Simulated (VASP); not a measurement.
Here is the system:

```
CELL_PARAMETERS angstrom
      4.61320     0.00000     0.00000
      0.00000     6.52405     0.00000
      0.00000     0.00000    24.35169
ATOMIC_POSITIONS crystal
  Na 0.00000 0.00000 0.35792
  Na 0.50000 0.50000 0.45264
  Na 0.00000 0.00000 0.54736
  Na 0.50000 0.50000 0.64208
  I  0.50000 0.00000 0.45264
  I  0.00000 0.50000 0.35792
  I  0.50000 0.00000 0.64208
  I  0.00000 0.50000 0.54736
```

Method: PBE GGA, VASP's PBE PAW potentials (set 64) (plane waves; VASP). Numerical set-up: PREC = Normal, EDIFF = 1E-5, 400 eV cut-off, 5×3×1 Γ-centred mesh, Gaussian smearing of 0.050 eV, potentials Na_pv I.

Task: The ions are relaxed. Give the cell that the relaxation ends in.

Result: 
```
CELL_PARAMETERS angstrom
      4.61320     0.00000     0.00000
      0.00000     6.52405     0.00000
      0.00000     0.00000    24.35169
ATOMIC_POSITIONS crystal
  Na 0.00000 0.00000 0.37100
  Na 0.50000 0.50000 0.44267
  Na 0.00000 0.00000 0.55733
  Na 0.50000 0.50000 0.62900
  I  0.50000 0.00000 0.45550
  I  0.00000 0.50000 0.35423
  I  0.50000 0.00000 0.64577
  I  0.00000 0.50000 0.54450
```

Task: How much energy does the relaxation gain?

Result: The energy (σ→0) changes by -17.0 meV/atom, in 11 ionic steps.

The cell is a thin slab with vacuum, built from NaI (rock salt): (110) face.
